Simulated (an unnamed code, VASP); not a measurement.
**As in two plane-wave programs**

One calculation is typed for both programs; each brings its own data sets. How far apart do they land? Of the first pair: The structure shown is the start of the unnamed-code relaxation below; VASP solves that cell, so the two are compared at the walk's first step.

Calculated with the unnamed code; plane waves, with VASP 6.6.1 beside it; PBE.

### Step 1. The starting structure

The cell holds 2 atoms: 2 As. Cell: a = 3.787 Å, b = 3.787 Å, c = 26.580 Å, α = 90.0°, β = 90.0°, γ = 120.0°. Vacuum lies along c.

### Step 2. The unnamed code: relaxation, PBE

The unnamed code runs on its PAW soft_1 files.

The two programs are compared at the cell with which this relaxation starts, whose forces are those of its first step.

The input, input.yaml:

```yaml
crystal:
  lattice:
    - [3.7865506769, 0.0, 0.0]
    - [-1.8932753385, 3.279249079, 0.0]
    - [0.0, 0.0, 26.58]
  atoms:
    - { symbol: As, position: [0.3333333333, 0.6666666667, 0.4016891463] }
    - { symbol: As, position: [0.6666666667, 0.3333333333, 0.3507563014] }
  periodic: [true, true, false]
kpoints:
  mp_grid: { grid: [9, 9, 1] }
hamiltonian:
  xc: pbe
  pseudopotentials: { kind: paw, paw: { folder: soft_1 } }
scf:
  occupations: { method: fixed }
output:
  forces: true
  stress: true
  eigenvalues: true
relax:
  adjacent_minimum: "off"
  f_tol: 0.001
  max_steps: 60
```

Command:

```
$ dft run input.yaml --threads 4 --pin off --max-ram 16384MiB --backend cpu --events-out ev --progress --plain --runs-dir out
```

Numbers of over 12 decimals in the logs are rounded to 6 here.

Output:

```text
Warning: output.stress: scf.convergence.dr2_threshold = 1e-9 eV (the default of a walk held to its f_tol) is looser than the 2e-10 eV advised for a printed stress (1e-10 eV for each atom of the cell: 2). What an SCF threshold leaves in a stress goes as its square root, and in the free energy as the threshold itself, and one threshold admits the most on a small cell: [figures from the program's tests cut] Every solve  [...]
Engine: dft, x86_64-unknown-linux-gnu
Pseudopotentials: kind: paw
Pseudopotential: As, paw, valence charge 15, recommended cutoff 420 eV (normal), soft_1/As.paw
Functional definition: PBE
  parameter kappa = 0.804
  parameter beta = 0.066725
  exchange = pbe_x(kappa = kappa, mu = beta*pi^2/3)
  correlation = pbe_c(beta = beta)
Crystal: 2 atoms, lattice volume = 330.045 Å³
Basis set: ecut = 420 eV, 6473 PW (Γ), exchange–correlation on 54×54×360 points (8 copies of the dense FFT grid, shifted against one another)
Bands: 19, of which v1, the nominal top of the filled ones, is band 15 counted from 1 (14 counted from 0)
Symmetry: 12 space group operations
Space group: P-3m1 (ITA 164), of the structure as read, at distance tolerance 6.9e-5 Å
k-points: 12 of 81
Non-local potential: As, projectors of the file, l = 0: 2, l = 1: 2, l = 2: 3, l = 3: 1
PAW form: soft (Blöchl's): semilocal exchange-correlation on the pseudo side does not see the compensation charge
PAW one-centre angular grid: As, 590 points (default); XC on 64 Gauss nodes
Initial density: superposition of atomic densities (neutral atoms: chi_scale 0, normalization atom)
Initial wavefunctions: pseudopotential atomic-orbital guess
Functional: x = pbe(κ = 0.804, μ = 0.219515), c = pbe(β = 0.066725)
iter 1 solved again at ethr=8.92e-4 eV; its pass at ethr=3.10e-3 eV (dr2=2.68e-1 eV) is discarded
SCF iter   1: F=—  HF=-9712.220923 eV  |F-HF|=—  |Δ(HF+E_count)|=         —  Δρ=1.03e-2  dr2=2.69e-1  ethr=8.92e-4  ⟨swp⟩=2.0  Hψ=1407  notcnv=0  defer=18
preconditioner: auto → none  [insulator: Δε(μ)=1.259 eV  Ē_g=9.181 eV  n_scr=14 (ndim 8)  ℏωp=6.5 eV  f_vac=0.789  ε∞_Penn≈1.5]
SCF iter   2: F=—  HF=-9712.186521 eV  |F-HF|=—  |Δ(HF+E_count)|=   3.44e-2  Δρ=4.84e-3  dr2=5.10e-2  ethr=8.92e-4  ⟨swp⟩=2.4  Hψ=291  notcnv=0  defer=22
SCF iter   3: F=—  HF=-9712.182969 eV  |F-HF|=—  |Δ(HF+E_count)|=   3.55e-3  Δρ=5.17e-4  dr2=3.25e-4  ethr=1.70e-4  ⟨swp⟩=2.8  Hψ=350  notcnv=0  defer=22
SCF iter   4: F=—  HF=-9712.182937 eV  |F-HF|=—  |Δ(HF+E_count)|=   3.25e-5  Δρ=1.26e-4  dr2=3.32e-5  ethr=1.08e-6  ⟨swp⟩=3.0  Hψ=504  notcnv=0  defer=22
SCF iter   5: F=—  HF=-9712.182931 eV  |F-HF|=—  |Δ(HF+E_count)|=   5.72e-6  Δρ=3.40e-5  dr2=2.06e-6  ethr=1.11e-7  ⟨swp⟩=2.8  Hψ=457  notcnv=0  defer=22
SCF iter   6: F=—  HF=-9712.182931 eV  |F-HF|=—  |Δ(HF+E_count)|=   1.41e-7  Δρ=6.95e-6  dr2=4.10e-7  ethr=6.87e-9  ⟨swp⟩=3.2  Hψ=358  notcnv=0  defer=21
iter 7 did not close the SCF: its close was put off until two iterations running show no level that it waits for move by more than its bar (scf_convergence_deferred on its scf_iter line)
SCF iter   7: F=-9712.182931 eV  HF=-9712.182931 eV  |F-HF|=4.33e-9  |Δ(HF+E_count)|=   1.46e-7  Δρ=1.26e-6  dr2=5.62e-9  ethr=3.33e-10  ⟨swp⟩=15.5  Hψ=1599  notcnv=0
SCF iter   8: F=-9712.182931 eV  HF=-9712.182931 eV  |F-HF|=2.73e-10  |Δ(HF+E_count)|=   1.30e-9  Δρ=2.90e-7  dr2=1.65e-10  ethr=1.87e-11  ⟨swp⟩=1.8  Hψ=701  notcnv=0
SCF 1 converged in 8 iterations: F = -9712.182931 eV  dr2 = 1.65e-10
  greatest PAW one-centre occupation: 0.999 electrons in one spin orbital (limit 2), on the As atom at site 1 (counted from 0), in its partial waves of l = 2
relax step   1: F+E_penalty+E_count = -9712.18293092 eV  Δ(F+E_penalty+E_count) = +0.000e0 eV  max|allowed force component| = 9.780e-2 eV/Å  Δτ_max = 0.0000 Å  (8 SCF iters, dr2 threshold 1.00e-7 eV, accepted)
[...]
relax step   2: F+E_penalty+E_count = -9712.18238721 eV  Δ(F+E_penalty+E_count) = +5.437e-4 eV  max|allowed force component| = 1.481e-1 eV/Å  Δτ_max = 0.0110 Å  (4 SCF iters, dr2 threshold 5.98e-7 eV, rejected (line search))
[...]
relax step   3: F+E_penalty+E_count = -9712.18336274 eV  Δ(F+E_penalty+E_count) = -4.318e-4 eV  max|allowed force component| = 1.036e-3 eV/Å  Δτ_max = 0.0045 Å  (5 SCF iters, dr2 threshold 1.00e-7 eV, accepted)
[...]
relax step   4: F+E_penalty+E_count = -9712.18336274 eV  Δ(F+E_penalty+E_count) = -1.082e-9 eV  max|allowed force component| = 1.060e-3 eV/Å  Δτ_max = 0.0000 Å  (2 SCF iters, accepted)
[...]
relax step   5: F+E_penalty+E_count = -9712.18336272 eV  Δ(F+E_penalty+E_count) = +1.539e-8 eV  max|allowed force component| = 1.226e-3 eV/Å  Δτ_max = 0.0001 Å  (3 SCF iters, rejected (line search))
[...]
relax step   6: F+E_penalty+E_count = -9712.18336279 eV  Δ(F+E_penalty+E_count) = -5.184e-8 eV  max|allowed force component| = 9.429e-6 eV/Å  Δτ_max = 0.0000 Å  (2 SCF iters, accepted)
SCF converged after 2 iterations
Free energy (F): -9712.183363 eV
Harris-Foulkes:  -9712.183363 eV  (|F-HF|=1.66e-10)
Internal energy: -9712.183363 eV  (E = F + TS)
E sigma→0 (E₀):  -9712.183363 eV
Fermi energy:    -5.507932 eV
--- Per-component energies (eV) ---
  E_band       = -915.387760
  E_kinetic    = 190.164560
  E_local      = -41568.041558  (includes V_loc(G=0)·N_el)
  E_nonlocal   = -786.124966
  E_hartree    = 20808.681736
  E_xc         = -138.459405
  E_vxc        = -144.171487  (∫ρ·V_xc dr)
  E_paw        = -4026.738169  (= ΣΔE_a)
  E_vpaw       = -224.576591  (= ΣTr[D̂ρ^β])
  E_aug_tail   = -0.000010  (compensation charges beyond the density's cutoff)
  E_ewald      = 15808.334450
  E_smearing   = -0.000000  (= −TS)
  E_closure    = -0.000000  (closes the sum)
  Σ components = -9712.183363   (vs F -9712.183363, Δ=0.00e0)
--- Forces (eV/Å), atoms counted from 1 ---
  atom   1  As    -0.00000000    -0.00000000     0.00000943
  atom   2  As     0.00000000     0.00000000    -0.00000943
  max |Σ_I F_I| component: 7.23e-20 eV/Å
--- 2D stress c σ (N/m, compression-positive) ---
       -2.470132       0.000000       0.000000
        0.000000      -2.470132       0.000000
        0.000000       0.000000       0.000000
  P = ½ c Tr σ = -2.4701 N/m
--- Band table (eV; the first three rows and the last of 12) ---
  k-point 0: bands = [... 11 lower, -12.3809, -5.8588, -5.8588, -5.5460, -4.3229, -2.3727, -2.3727, -0.4737]
  k-point 1: bands = [... 11 lower, -12.4306, -6.9737, -6.1363, -5.5162, -3.4836, -2.4622, -2.0623, -0.2967]
  k-point 2: bands = [... 11 lower, -12.7093, -8.1731, -6.6769, -5.5797, -3.7533, -1.6404, -1.5356, 0.1450]
  k-point 11: bands = [... 11 lower, -15.2750, -9.4216, -7.1968, -7.1968, -3.0885, -1.0399, -1.0399, 2.4576]
--- Relaxed structure (6 steps of the walk, 4 accepted, 0 SCFs on fresh bases) ---
  F+E_penalty+E_count = -9712.18336279 eV   max|allowed force component| = 9.429e-6 eV/Å
  cell:  # Å, volume = 330.0450 Å³
    - [3.786551, 2.886753340489477e-11, 0.0]
    - [-1.893275, 3.279249, 0.0]
    - [0.0, 0.0, 26.58]
  atoms:
    - { symbol: As, position: [0.333333, 0.666667, 0.401523] }
    - { symbol: As, position: [0.666667, 0.333333, 0.350922] }
```

Run time: 4.8 s. Hardware: 4 threads of Intel Xeon Platinum 8488C (Sapphire Rapids), shared host; peak memory 0.63 GiB.

### Step 3. VASP: single point, PBE, start cell, pair 1

The same cell, functional and mesh now go to VASP, with its own data sets.

Lines of VASP's logs that name or quote its potential files are left out.

The input, INCAR:

```
SYSTEM = As
PREC = Accurate
ENCUT = 400
EDIFF = 1E-06
NELM = 120
ISMEAR = 0
SIGMA = 0.01
LREAL = .FALSE.
ALGO = Normal
GGA = PE
NBANDS = 11
LORBIT = 11
LWAVE = .FALSE.
LCHARG = .FALSE.
ISIF = 2
LDIPOL = .TRUE.
IDIPOL = 3
DIPOL = 0.5 0.5 0.376
LVHAR = .TRUE.
LASPH = .TRUE.
GGA_COMPAT = .FALSE.
EFERMI = MIDGAP
NELMDL = -8
KPAR = 2
```

The input, POSCAR:

```
As
1.0
    3.7865506769      0.0000000000      0.0000000000
   -1.8932753385      3.2792490790      0.0000000000
    0.0000000000      0.0000000000     26.5800000000
As
2
Direct
    0.3333331546      0.6666665653      0.4016891648
    0.6666664880      0.3333332319      0.3507562829
```

The input, KPOINTS:

```
Automatic mesh
0
Gamma
9 9 1
0 0 0
```

The projector-augmented-wave data sets are As (PBE family, release 64).

Command:

```
$ mpirun -np 2 vasp_std
```

Output:

```text
[banner, memory and clock lines left out]
running    2 mpi-ranks, on    1 nodes
 distrk:  each k-point on    1 cores,    2 groups
 distr:  one band on    1 cores,    1 groups

 POSCAR found type information on POSCAR As
 POSCAR found :  1 types and       2 ions
 LDA part: xc-table for (Slater+PW92), standard interpolation
 POSCAR, INCAR and KPOINTS ok, starting setup
 FFT: planning ... GRIDC
 FFT: planning ... GRID_SOFT
 FFT: planning ... GRID
 WAVECAR not read
 entering main loop
       N       E                     dE             d eps       ncg     rms          rms(c)
DAV:   1     0.593952316293E+02    0.59395E+02   -0.24787E+03   264   0.469E+02
DAV:   2    -0.270424383841E+01   -0.62099E+02   -0.55428E+02   402   0.875E+01
DAV:   3    -0.921995166993E+01   -0.65157E+01   -0.65029E+01   410   0.387E+01
DAV:   4    -0.928817854334E+01   -0.68227E-01   -0.68206E-01   344   0.457E+00
DAV:   5    -0.928856050782E+01   -0.38196E-03   -0.38196E-03   379   0.388E-01
DAV:   6    -0.928856199805E+01   -0.14902E-05   -0.14902E-05   354   0.210E-02
DAV:   7    -0.928856201087E+01   -0.12818E-07   -0.12801E-07   379   0.188E-03
DAV:   8    -0.928856201097E+01   -0.10664E-09   -0.97034E-10   322   0.118E-04    0.297E+00
DAV:   9    -0.925529225670E+01    0.33270E-01   -0.17350E-02   306   0.742E-01    0.180E+00
DAV:  10    -0.923707463216E+01    0.18218E-01   -0.39178E-02   306   0.110E+00    0.125E-01
DAV:  11    -0.923714902008E+01   -0.74388E-04   -0.25319E-03   330   0.281E-01    0.658E-02
DAV:  12    -0.923714208502E+01    0.69351E-05   -0.36368E-04   360   0.107E-01    0.167E-02
DAV:  13    -0.923713430824E+01    0.77768E-05   -0.24787E-05   345   0.271E-02    0.952E-03
DAV:  14    -0.923716703796E+01   -0.32730E-04   -0.35358E-05   293   0.229E-02    0.522E-03
DAV:  15    -0.923724364237E+01   -0.76604E-04   -0.16193E-05   296   0.134E-02    0.510E-03
DAV:  16    -0.923726593669E+01   -0.22294E-04   -0.54598E-06   356   0.747E-03    0.179E-03
DAV:  17    -0.923729624267E+01   -0.30306E-04   -0.18165E-06   339   0.574E-03    0.237E-03
DAV:  18    -0.923730726117E+01   -0.11018E-04   -0.34954E-07   362   0.271E-03    0.462E-04
DAV:  19    -0.923731727613E+01   -0.10015E-04   -0.51525E-07   334   0.207E-03    0.628E-04
DAV:  20    -0.923732021338E+01   -0.29372E-05   -0.60701E-08   294   0.105E-03    0.166E-04
DAV:  21    -0.923732270428E+01   -0.24909E-05   -0.54757E-08   258   0.608E-04    0.260E-04
DAV:  22    -0.923732323872E+01   -0.53444E-06   -0.61053E-09   222   0.214E-04
   1 F= -.92373232E+01 E0= -.92373232E+01  d E =0.000000E+00
```

Parts of OUTCAR (step 3):

```text
ion  position               nearest neighbor table
   1  0.333  0.667  0.402-   2 2.57   2 2.57   2 2.57
   2  0.667  0.333  0.351-   1 2.57   1 2.57   1 2.57

  LATTYP: Found a hexagonal cell.
 ALAT       =     3.7865506769
 C/A-ratio  =     7.0195812147

 Subroutine GETGRP returns: Found 12 space group operations
 (whereof  6 operations were pure point group operations)

The static configuration has the point symmetry C_3v.
 The point group associated with its full space group is D_3d.

 Found     12 irreducible k-points:

   k-points           NKPTS =     12   k-points in BZ     NKDIM =     12   number of bands    NBANDS=     11

   dimension x,y,z NGX =    28 NGY =   28 NGZ =  180
   dimension x,y,z NGXF=    56 NGYF=   56 NGZF=  360

   ENCUT  =  400.0 eV  29.40 Ry    5.42 a.u.   6.17  6.17 43.35*2*pi/ulx,y,z

   NELECT =      10.0000    total number of electrons

 k-points in reciprocal lattice and weights: Automatic mesh
   0.00000000  0.00000000  0.00000000       0.012
   0.11111111  0.00000000  0.00000000       0.074
   0.22222222 -0.00000000  0.00000000       0.074
   0.33333333 -0.00000000  0.00000000       0.074
   0.44444444 -0.00000000  0.00000000       0.074
   0.11111111  0.11111111  0.00000000       0.074
   0.22222222  0.11111111  0.00000000       0.148
   0.33333333  0.11111111  0.00000000       0.148
   0.44444444  0.11111111  0.00000000       0.074
   0.22222222  0.22222222  0.00000000       0.074
   0.33333333  0.22222222  0.00000000       0.148
   0.33333333  0.33333333  0.00000000       0.025

 dipolmoment           0.000000      0.000000      0.000002 electrons x Angstroem

 average (electrostatic) potential at core
       1 -58.4091       2 -58.4091

 E-fermi :  -3.6225

 k-point     1 :       0.0000    0.0000    0.0000
  band No.  band energies     occupation
      1     -16.9981      2.00000
      2     -11.0879      2.00000
      3      -4.5440      2.00000
      4      -4.5440      2.00000
      5      -4.2617      2.00000
      6      -3.0263      0.00000
      7      -1.0757      0.00000
      8      -1.0757      0.00000
      9       0.8264      0.00000
     10       1.0102      0.00000
    ...

 k-point     2 :       0.1111    0.0000    0.0000
  band No.  band energies     occupation
      1     -16.8566      2.00000
      2     -11.1369      2.00000
      3      -5.6633      2.00000
      4      -4.8217      2.00000
      5      -4.2304      2.00000
      6      -2.1858      0.00000
      7      -1.1678      0.00000
      8      -0.7675      0.00000
      9       1.0035      0.00000
     10       1.1864      0.00000
    ...

 k-point     3 :       0.2222   -0.0000    0.0000
  band No.  band energies     occupation
      1     -16.4415      2.00000
      2     -11.4131      2.00000
      3      -6.8661      2.00000
      4      -5.3625      2.00000
      5      -4.2881      2.00000
      6      -2.4621      0.00000
      7      -0.3540      0.00000
      8      -0.2470      0.00000
      9       1.4442      0.00000
     10       1.6869      0.00000
    ...

  Total       -1.9134449     -1.9134449     -0.0546461      0.0000000      0.0000000     -0.0000000
  in kB       -9.2886667     -9.2886667     -0.2652749      0.0000000      0.0000000     -0.0000000
  external PRESSURE =      -6.2808695 kB  Pullay stress =       0.0000000 kB

  energy-cutoff  :      400.00
  volume of cell :      330.04
      direct lattice vectors                 reciprocal lattice vectors
     3.786550677  0.000000000  0.000000000     0.264092596  0.152473932  0.000000000
    -1.893275339  3.279249079  0.000000000     0.000000000  0.304947863  0.000000000
     0.000000000  0.000000000 26.580000000     0.000000000  0.000000000  0.037622272

 POSITION                                       TOTAL-FORCE (eV/Angst)
 -----------------------------------------------------------------------------------
     -0.00000      2.18617     10.67690         0.000000      0.000000     -0.035738
      1.89327      1.09308      9.32310        -0.000000      0.000000      0.035738
 -----------------------------------------------------------------------------------
    total drift:                                0.000196      0.000135      0.000017

  FREE ENERGIE OF THE ION-ELECTRON SYSTEM (eV)
  ---------------------------------------------------
  free  energy   TOTEN  =        -9.2373232387 eV

  energy  without entropy=       -9.2373232387  energy(sigma->0) =       -9.23732324

 vacuum level on the upper side and lower side of the slab         1.296         1.296

 total charge
# of ion       s       p       d       tot
------------------------------------------
    1        1.298   1.333   0.033   2.664
    2        1.298   1.333   0.033   2.664
--------------------------------------------------
tot          2.597   2.666   0.065   5.328

[... 3 further parts left out ...]
```

The run ends at a pressure of -0.63 GPa, with forces up to 0.036 eV/Å.

### Step 4. Comparison

Known differences besides the potentials themselves: fixed occupations in the unnamed code, narrow Gaussian smearing in VASP; the unnamed code cuts the interaction across the vacuum, VASP repeats the sheet with a dipole correction (LDIPOL); the data sets hold 30 valence electrons in the unnamed code (on its PAW soft_1 files) and 10 in VASP; the cutoff is 420 eV in the unnamed code and 400 eV in VASP. Total energies have different zeros and are not compared.

Forces (eV/Å; atoms numbered as in POSCAR):

```tsv
atom	unnamed code x, y, z	VASP x, y, z
As1	0.000, 0.000, -0.098	0.000, 0.000, -0.036
As2	0.000, 0.000, 0.098	0.000, 0.000, 0.036
```

The forces differ by 36 meV/Å r.m.s., which is 173.7 % of the r.m.s. force of 0.021 eV/Å (both taken over all components). Where the cell holds vacuum, a pressure given here is an average over it and none of the material.

### Step 5. What the set-up changes

Further runs change the set-up of one program: the unnamed code's method, potentials or start, or VASP's data sets, cutoff or form of LDA. The table gives that difference for each run.

```tsv
run	r.m.s. force difference (meV/Å)
as above	36
VASP with the data sets As_d and a cutoff of 520 eV	14
```

### Step 6. The unnamed code: relaxation, PBE

This run makes the geometry at which the two programs are then compared.

The structure compared here is the end of the unnamed-code relaxation.

This is the run of step 2 again, met here at its other cell.

### Step 7. VASP: single point, PBE, relaxed atoms in a fixed cell, pair 2

The same cell, functional and mesh now go to VASP, with its own data sets.

INCAR is that of step 3.

The input, POSCAR:

```
As
1.0
    3.7865506770      0.0000000000      0.0000000000
   -1.8932753385      3.2792490789      0.0000000000
    0.0000000000      0.0000000000     26.5800000000
As
2
Direct
    0.3333333334      0.6666666668      0.4015231746
    0.6666666668      0.3333333334      0.3509222731
```

KPOINTS is that of step 3.

Command:

```
$ mpirun -np 2 vasp_std
```

Output:

```text
[... set-up lines as in an earlier step ...]
 entering main loop
       N       E                     dE             d eps       ncg     rms          rms(c)
DAV:   1     0.594601929590E+02    0.59460E+02   -0.24793E+03   264   0.469E+02
DAV:   2    -0.269823588203E+01   -0.62158E+02   -0.55489E+02   402   0.876E+01
DAV:   3    -0.922086005571E+01   -0.65226E+01   -0.65097E+01   410   0.388E+01
DAV:   4    -0.928931052452E+01   -0.68450E-01   -0.68428E-01   344   0.457E+00
[...]
DAV:  20    -0.923720292235E+01   -0.31675E-05   -0.86310E-08   315   0.972E-04    0.456E-04
DAV:  21    -0.923720497246E+01   -0.20501E-05   -0.36866E-08   258   0.546E-04    0.665E-04
DAV:  22    -0.923720583261E+01   -0.86015E-06   -0.18648E-08   227   0.375E-04
   1 F= -.92372058E+01 E0= -.92372058E+01  d E =0.000000E+00
```

OUTCAR, selected parts (step 7):

```text
  Total       -1.8672497     -1.8672497      0.0795497      0.0000000      0.0000000      0.0000000
  in kB       -9.0644157     -9.0644157      0.3861677      0.0000000      0.0000000      0.0000000
  external PRESSURE =      -5.9142213 kB  Pullay stress =       0.0000000 kB

 POSITION                                       TOTAL-FORCE (eV/Angst)
 -----------------------------------------------------------------------------------
      0.00000      2.18617     10.67249         0.000000     -0.000000      0.063806
      1.89328      1.09308      9.32751        -0.000000      0.000000     -0.063806
 -----------------------------------------------------------------------------------
    total drift:                               -0.000000     -0.000000      0.000015

  FREE ENERGIE OF THE ION-ELECTRON SYSTEM (eV)
  ---------------------------------------------------
  free  energy   TOTEN  =        -9.2372058326 eV

  energy  without entropy=       -9.2372058326  energy(sigma->0) =       -9.23720583

[... 2 parts as in an earlier step ...]

[... 1 further part left out ...]
[key lines of the parts left out:]
E-fermi :  -3.6346
```

The run ends at a pressure of -0.59 GPa, with forces up to 0.064 eV/Å.

### Step 8. Side by side

What differs besides the data sets and the points named for the pairs above, as far as they apply: the data sets hold 30 valence electrons in the unnamed code (on its PAW soft_1 files) and 10 in VASP. Total energies have different zeros and are not compared.

Compared:

```tsv
quantity	unnamed code	VASP	difference
gap on the k mesh (eV)	1.185	1.143	+0.042
```

Forces (eV/Å; atoms numbered as in POSCAR):

```tsv
atom	unnamed code x, y, z	VASP x, y, z
As1	0.000, 0.000, 0.000	0.000, 0.000, 0.064
As2	0.000, 0.000, 0.000	0.000, 0.000, -0.064
```

The forces differ by 37 meV/Å r.m.s., where the r.m.s. force is 0.000 eV/Å in the unnamed code and 0.037 eV/Å in VASP: the atoms lie near their places of rest in the unnamed code, so a percentage would say little (all taken over all components). A gap on the mesh is an upper bound, since the band edges may lie between its points. Where the cell holds vacuum, a pressure given here is an average over it and none of the material.

(Continued in part 2 of 2.)

[Lines on the potential files, build, host, timing and source positions are cut from VASP's logs without a mark.]

[Logs are printed without paths, hosts, clocks, repeated set-up lines and the standing remarks that a program may print on its own settings, such as how far it seeks lower states.]

[Hosts, paths, dates, database ids (printed as entryN), source tags and the programs' standing remarks are cut or masked in the printed files.]

[VASP runs that did not converge can be left out without a line of their own.]
